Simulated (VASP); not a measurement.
These are PBE GGA, VASP's PBE PAW potentials (set 64) (plane waves; VASP) values and carry that method's errors.

VASP ran on this input.

**INCAR**
```
# general
SYSTEM  = FeS2
PREC    = Accurate
ENCUT   = 400   # plane-wave cut-off (eV)
LREAL   = .FALSE.   # projection in real space or not
LASPH   = .TRUE.   # aspherical one-centre terms

# electronic loop
EDIFF   = 1E-7   # SCF stop (eV)
NELM    = 100   # most electronic steps
ALGO    = Normal   # blocked Davidson
LMAXMIX = 4   # l cut-off of mixed one-centre charges

# smearing
ISMEAR  = -5   # tetrahedra, Bloechl

# functional
GGA     = PE   # PBE

# ions
ISIF    = 2   # forces and stress, cell fixed

# output
LWAVE   = .FALSE.
LCHARG  = .TRUE.
LORBIT  = 11
NEDOS   = 601   # DOS grid

# other
LEFG    = .TRUE.
```

File KPOINTS:
```
Automatic
0
Gamma
 7 6 5
0 0 0
```

POSCAR:
```
FeS2
1
    3.3889145621     0.0000000000     0.0000000000
    0.0000000000     4.4372354314     0.0000000000
    0.0000000000    -0.0000000000     5.4090604976
Fe S
2 4
Direct
  0.0000000000   0.0000000000   0.0000000000
  0.5000000000   0.5000000000   0.5000000000
  0.0000000000   0.2054735998   0.3755779495
  0.5000000000   0.7054735998   0.1244220505
  0.5000000000   0.2945264002   0.8755779495
  0.0000000000   0.7945264002   0.6244220505
```

POTCAR, in this order: Fe S (PBE.64 set). Program: vasp_std.

Q: Estimate the energy per atom (σ→0).

A: 
```
Property                        Value
---------------------  --------------
energy per atom (σ→0)  -6.017 eV/atom
```

### OSZICAR
```
...
DAV:  12    -0.361040630795E+02    0.30468E-03   -0.12793E-03  3240   0.217E-01    0.122E-01
DAV:  13    -0.361040126212E+02    0.50458E-04   -0.24502E-04  3584   0.110E-01    0.418E-02
DAV:  14    -0.361040120163E+02    0.60493E-06   -0.24783E-05  3808   0.462E-02    0.204E-02
DAV:  15    -0.361040144397E+02   -0.24234E-05   -0.37314E-06  3520   0.188E-02    0.788E-03
DAV:  16    -0.361040141670E+02    0.27270E-06   -0.51514E-07  3000   0.564E-03    0.316E-03
DAV:  17    -0.361040140432E+02    0.12381E-06   -0.22816E-07  2224   0.406E-03    0.698E-04
DAV:  18    -0.361040140942E+02   -0.51072E-07   -0.53111E-08  1656   0.285E-03
   1 F= -.36104014E+02 E0= -.36104014E+02  d E =0.000000E+00
```

The compound is FeS2 in the marcasite structure. It was relaxed first. The run is not spin-polarised, so no magnetic state was tried.
